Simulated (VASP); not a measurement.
A convergence study with VASP on AlSb (space group no. 216 when undisturbed): a few settings are varied, all else stays as given below, so the limit is that of these other settings. One atom is moved off its site, so that forces are finite.

```
AlSb
1.0
    0.00000     3.06079     3.06079
    3.06079     0.00000     3.06079
    3.06079     3.06079     0.00000
Al Sb
1 1
Cartesian
  0.02887   0.02887   0.02887
  1.53039   1.53039   1.53039
```

All values below come from PBE GGA, VASP's PBE PAW potentials (set 64) (plane waves; VASP 6.6.1). The last row used: 300 eV cut-off, 18×18×18 Γ-centred mesh shifted by (0.5, 0.5, 0.5), Fermi-Dirac smearing of 0.010 eV, potentials Al Sb.

Unless said otherwise, spin-orbit coupling is left out, though it shifts the bands of the heavy elements here. Gaps are read on the run's mesh, which can miss a band edge.

```json
[
 {"setting": "2×2×2 mesh", "E (eV/atom)": "-4.0268", "pressure (GPa)": "3.29", "largest force (eV/Å)": "0.465", "gap on the mesh (eV)": "2.233", "irreducible k-points": "5"},
 {"setting": "3×3×3 mesh", "E (eV/atom)": "-4.0800", "pressure (GPa)": "3.05", "largest force (eV/Å)": "0.460", "gap on the mesh (eV)": "1.572", "irreducible k-points": "16"},
 {"setting": "4×4×4 mesh", "E (eV/atom)": "-4.0855", "pressure (GPa)": "3.04", "largest force (eV/Å)": "0.459", "gap on the mesh (eV)": "1.495", "irreducible k-points": "30"},
 {"setting": "5×5×5 mesh", "E (eV/atom)": "-4.0863", "pressure (GPa)": "3.04", "largest force (eV/Å)": "0.459", "gap on the mesh (eV)": "1.368", "irreducible k-points": "58"},
 {"setting": "6×6×6 mesh", "E (eV/atom)": "-4.0864", "pressure (GPa)": "3.04", "largest force (eV/Å)": "0.459", "gap on the mesh (eV)": "1.295", "irreducible k-points": "91"},
 {"setting": "7×7×7 mesh", "E (eV/atom)": "-4.0864", "pressure (GPa)": "3.04", "largest force (eV/Å)": "0.459", "gap on the mesh (eV)": "1.249", "irreducible k-points": "144"},
 {"setting": "8×8×8 mesh", "E (eV/atom)": "-4.0865", "pressure (GPa)": "3.04", "largest force (eV/Å)": "0.459", "gap on the mesh (eV)": "1.218", "irreducible k-points": "204"},
 {"setting": "9×9×9 mesh", "E (eV/atom)": "-4.0865", "pressure (GPa)": "3.04", "largest force (eV/Å)": "0.459", "gap on the mesh (eV)": "1.196", "irreducible k-points": "290"},
 {"setting": "10×10×10 mesh", "E (eV/atom)": "-4.0865", "pressure (GPa)": "3.04", "largest force (eV/Å)": "0.459", "gap on the mesh (eV)": "1.179", "irreducible k-points": "385"},
 {"setting": "11×11×11 mesh", "E (eV/atom)": "-4.0865", "pressure (GPa)": "3.04", "largest force (eV/Å)": "0.459", "gap on the mesh (eV)": "1.167", "irreducible k-points": "512"},
 {"setting": "12×12×12 mesh", "E (eV/atom)": "-4.0865", "pressure (GPa)": "3.04", "largest force (eV/Å)": "0.459", "gap on the mesh (eV)": "1.157", "irreducible k-points": "650"},
 {"setting": "13×13×13 mesh", "E (eV/atom)": "-4.0865", "pressure (GPa)": "3.04", "largest force (eV/Å)": "0.459", "gap on the mesh (eV)": "1.150", "irreducible k-points": "826"},
 {"setting": "15×15×15 mesh", "E (eV/atom)": "-4.0865", "pressure (GPa)": "3.04", "largest force (eV/Å)": "0.459", "gap on the mesh (eV)": "1.137", "irreducible k-points": "1248"},
 {"setting": "16×16×16 mesh", "E (eV/atom)": "-4.0865", "pressure (GPa)": "3.04", "largest force (eV/Å)": "0.459", "gap on the mesh (eV)": "1.132", "irreducible k-points": "1496"},
 {"setting": "18×18×18 mesh", "E (eV/atom)": "-4.0865", "pressure (GPa)": "3.04", "largest force (eV/Å)": "0.459", "gap on the mesh (eV)": "1.125", "irreducible k-points": "2109"}
]
```

Left out are rungs that failed or repeat a setting and relaxations that didn't move; long series are thinned to 24 rows.

The structure is a typed AlSb crystal (space group no. 216). The cell was not relaxed at this level, it is distorted from the ideal structure.
